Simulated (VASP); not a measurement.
# SmAg (P1) in VASP: notebook

SmAg is run at these levels: PBE; tasks: single point.

Program: VASP 6.6.1. These are calculated values, not measurements. Logs are shortened: lines on timing, memory, paths and dates and some standing lists are left out, and cuts for length are marked.

**1. The cell of the first run**

The typed cell holds 2 atoms: a = 3.732 Å, b = 3.723 Å, c = 3.733 Å, α = 89.86°, β = 90.13°, γ = 90.08°.

**2. Single point, PBE, collinear spin, ferromagnetic start**

File POSCAR:

```
SmAg
1.0
    3.7318520000     -0.0026830000     -0.0041570000
   -0.0026830000      3.7228710000      0.0043920000
   -0.0041570000      0.0043920000      3.7326370000
Ag Sm
1 1
Direct
    0.9804910000      0.0050540000      0.0359430000
    0.4832500000      0.4518830000      0.5255350000
```

File INCAR.step1:

```
PREC = Accurate ; ENCUT = 520
EDIFF = 1E-6 ; ISMEAR = -1
SIGMA = 0.1 ; LREAL = F
LASPH = T ; NELM = 150
ALGO = Normal ; ISIF = 2
LWAVE = F ; LCHARG = T
ISPIN = 2 ; MAGMOM = 0.05 6.27
LMAXMIX = 6 ; GGA = PE
NBANDS = 24
```

File KPOINTS.step1:

```
Automatic mesh
0
Gamma
  5 5 5
  0.5 0.5 0.5
```

File INCAR.step2:

```
PREC = Accurate ; ENCUT = 520
EDIFF = 1E-6 ; ISMEAR = -5
SIGMA = 0.1 ; LREAL = F
LASPH = T ; NELM = 150
ALGO = Normal ; ISIF = 2
LWAVE = F ; LCHARG = F
ISPIN = 2 ; MAGMOM = 0.05 6.27
LORBIT = 10 ; LMAXMIX = 6
GGA = PE ; NEDOS = 1001
ICHARG = 11
```

File KPOINTS.step2:

```
Automatic mesh
0
Gamma
  8 8 8
```

Potentials or basis: VASP PAW PBE potentials, release 64 (Ag, Sm).

Launch:

```
cat potpaw_PBE.64/Ag/POTCAR potpaw_PBE.64/Sm/POTCAR > POTCAR
cp INCAR.step1 INCAR
cp KPOINTS.step1 KPOINTS
mpirun -np 1 vasp_std > vasp.out
cp INCAR.step2 INCAR
cp KPOINTS.step2 KPOINTS
mpirun -np 1 vasp_std > vasp.out
```

OUTCAR:

```text
PREC = Accurate
   ENCUT = 520
   EDIFF = 1E-6
   ISMEAR = -5
   LREAL = F
   LASPH = T
   NELM = 150
   ISIF = 2
   ISPIN = 2
   LORBIT = 10
   GGA = PE
   ICHARG = 11

 ion  position               nearest neighbor table
   1  0.980  0.005  0.036-   2 3.10   2 3.10   2 3.13   2 3.15   2 3.32   2 3.33   2 3.36   2 3.38

   2  0.483  0.452  0.526-   1 3.10   1 3.10   1 3.13   1 3.15   1 3.32   1 3.33   1 3.36   1 3.38

  LATTYP: Found a triclinic cell.
 ALAT       =     3.7228745575
 B/A-ratio  =     1.4148998582
 C/A-ratio  =     1.0026236020
 COS(alpha) =     0.0000871787
 COS(beta)  =     0.0023571800
 COS(gamma) =     0.7057429403

  Lattice vectors:

 A1 = (   0.0026830000,  -3.7228710000,  -0.0043920000)
 A2 = (  -3.7291690000,  -3.7201880000,  -0.0002350000)
 A3 = (   0.0041570000,  -0.0043920000,  -3.7326370000)

Analysis of symmetry for initial positions (statically):
=====================================================================
 Subroutine PRICEL returns:
 Original cell was already a primitive cell.

 Routine SETGRP: Setting up the symmetry group for a
 triclinic supercell.

 Subroutine GETGRP returns: Found  1 space group operations
 (whereof  1 operations were pure point group operations)
 out of a pool of  2 trial point group operations.

The static configuration has the point symmetry C_1 .

Analysis of symmetry for dynamics (positions and initial velocities):
=====================================================================
 Subroutine PRICEL returns:
 Original cell was already a primitive cell.

 Routine SETGRP: Setting up the symmetry group for a
 triclinic supercell.

 Subroutine GETGRP returns: Found  1 space group operations
 (whereof  1 operations were pure point group operations)
 out of a pool of  2 trial point group operations.

The dynamic configuration has the point symmetry C_1 .

Analysis of structural, dynamic, and magnetic symmetry:
=====================================================================
 Subroutine PRICEL returns:
 Original cell was already a primitive cell.

 Routine SETGRP: Setting up the symmetry group for a
 triclinic supercell.

 Subroutine GETGRP returns: Found  1 space group operations
 (whereof  1 operations were pure point group operations)
 out of a pool of  2 trial point group operations.

[... 121 lines left out ...]
     AMIX     =   0.40;   BMIX     =  1.00
     AMIX_MAG =   1.60;   BMIX_MAG =  1.00
  volume/ion in A,a.u.               =      25.93       174.98
  Fermi-wavevector in a.u.,A,eV,Ry     =   1.317014  2.488796 23.599668  1.734527
  Thomas-Fermi vector in A             =   2.447085
   LORBIT       =     10    0 simple, 1 ext, 2 COOP (PROOUT), +10 PAW based schemes
   GGA     = PE    functional components
   LHFCALC =     F    Hartree Fock is set to
   AEXX    =    0.0000 exact exchange contribution
   IVDW    =     0    specifies the selected vdW correction
   LEPSILON=     F    determine dielectric tensor
   LRPA    =     F    only Hartree local field effects (RPA)
 spin polarized calculation
 Fermi weights with tetrahedron method with Bloechl corrections
  energy-cutoff  :      520.00
  volume of cell :       51.86
 maximum number of plane-waves:      1413

 number of electron      26.9999997 magnetization       6.0536524

 Free energy of the ion-electron system (eV)
  ---------------------------------------------------
  ext. energy  EPLUGINS =         0.00000000
  ---------------------------------------------------
  free energy    TOTEN  =       -12.57359303 eV

  energy without entropy =      -12.57359303  energy(sigma->0) =      -12.57359303

 E-fermi :   4.8698     XC(G=0): -10.5125

 val. band max:        4.8726160743   @ k =   0.2500  -0.0000   0.3750
 cond. band min:       4.7566933514   @ k =   0.3750   0.3750   0.3750
 fundamental gap:     -0.1159227229
 Fermi energy:         4.8698246648

 spin component 1

 k-point     1 :       0.0000    0.0000    0.0000
  band No.  band energies     occupation
      1     -35.1796      1.00000
      2     -14.6295      1.00000
      3     -14.6282      1.00000
      4     -14.6257      1.00000
      5      -0.9141      1.00000
      6      -0.4854      1.00000
[... 541 lines left out ...]
     19       5.9928      0.00000
     20       6.6574      0.00000

 [... further k-points ...]

 spin component 2

 k-point     1 :       0.0000    0.0000    0.0000
  band No.  band energies     occupation
      1     -32.5715      1.00000
      2     -12.6926      1.00000
      3     -12.6910      1.00000
      4     -12.6858      1.00000
      5      -0.4991      1.00000
      6      -0.4064      1.00000
[... 541 lines left out ...]
     19       8.8503      0.00000
     20       8.8599      0.00000

 [... further k-points ...]

------------------------ aborting loop because EDIFF is reached ----------------------------------------

  FORCE on cell =-STRESS in cart. coord.  units (eV):
  Direction    XX          YY          ZZ          XY          YZ          ZX
  --------------------------------------------------------------------------------------
  -------------------------------------------------------------------------------------
  Total        2.3464458      2.2961763      2.3391695     -0.0205050      0.0288134     -0.0151238
  in kB       72.4943766     70.9412810     72.2695722     -0.6335089      0.8902000     -0.4672565
  external PRESSURE =      71.9017433 kB  Pullay stress =       0.0000000 kB

 VOLUME and BASIS-vectors are now :
 -----------------------------------------------------------------------------
  energy-cutoff  :      520.00
  volume of cell :       51.86
      direct lattice vectors                 reciprocal lattice vectors
     3.731852000 -0.002683000 -0.004157000     0.267963938  0.000192765  0.000298202
    -0.002683000  3.722871000  0.004392000     0.000192765  0.268610410 -0.000315845
    -0.004157000  0.004392000  3.732637000     0.000298202 -0.000315845  0.267907816

 POSITION                                       TOTAL-FORCE (eV/Angst)
 -----------------------------------------------------------------------------------
      3.65888      0.01634      0.13011         0.026640     -0.539625     -0.108773
      1.80002      1.68331      1.96161        -0.026640      0.539625      0.108773
 -----------------------------------------------------------------------------------
    total drift:                               -0.001320      0.024880      0.004792

  FREE ENERGIE OF THE ION-ELECTRON SYSTEM (eV)
  ---------------------------------------------------
  free  energy   TOTEN  =       -12.5735930296 eV

  energy  without entropy=      -12.5735930296  energy(sigma->0) =      -12.57359303

 total charge

# of ion       s       p       d       f       tot
--------------------------------------------------
    1        0.584   0.222   9.087   0.000   9.894
    2        2.057   5.651   0.362   5.610  13.680
--------------------------------------------------
tot          2.641   5.873   9.450   5.610  23.573

 magnetization (x)

# of ion       s       p       d       f       tot
--------------------------------------------------
    1       -0.010   0.055   0.004   0.000   0.049
    2       -0.008  -0.082   0.110   5.588   5.607
--------------------------------------------------
tot         -0.019  -0.027   0.114   5.588   5.656
```

OSZICAR.step1:

```text
N       E                     dE             d eps       ncg     rms          rms(c)
DAV:   1     0.159664933410E+03    0.15966E+03   -0.10219E+04  8480   0.465E+03
DAV:   2     0.747969175414E+01   -0.15219E+03   -0.13263E+03  8832   0.381E+02
[... 15 lines left out ...]
DAV:  18    -0.127139868673E+02   -0.14699E-04   -0.34173E-05 10960   0.129E-01    0.142E-01
DAV:  19    -0.127139961526E+02   -0.92853E-05   -0.28758E-05 10056   0.135E-01    0.100E-01
DAV:  20    -0.127140066991E+02   -0.10547E-04   -0.71934E-06  8112   0.653E-02    0.914E-02
DAV:  21    -0.127140151587E+02   -0.84596E-05   -0.23630E-05  8816   0.122E-01    0.412E-02
DAV:  22    -0.127140202901E+02   -0.51314E-05   -0.93826E-06  8856   0.728E-02    0.230E-02
DAV:  23    -0.127140202178E+02    0.72316E-07   -0.32667E-06  5968   0.477E-02
   1 F= -.12714020E+02 E0= -.12594097E+02  d E =-.239847E+00  mag=     6.0537
```

It took 5.7 min on 1 thread of AMD EPYC 9R45 (Zen 5), shared host; peak memory 0.54 GiB.

Results:

| Item | Value |
| --- | --- |
| Net moment | 6.05 μB per cell |
| Site moments | Ag +0.05; Sm +5.61 μB |
| Valence electrons inside the program's atomic spheres | Ag 9.89; Sm 13.68 |

Caveat: the magnetic or orbital state may not be the lowest; spin-orbit coupling is left out, which moves the levels of the heavy elements; semilocal functionals describe open f shells poorly, which spoils levels, moments and volumes. The state reached can hang on the start; a lower one may exist.

[end of part 1 of 2]
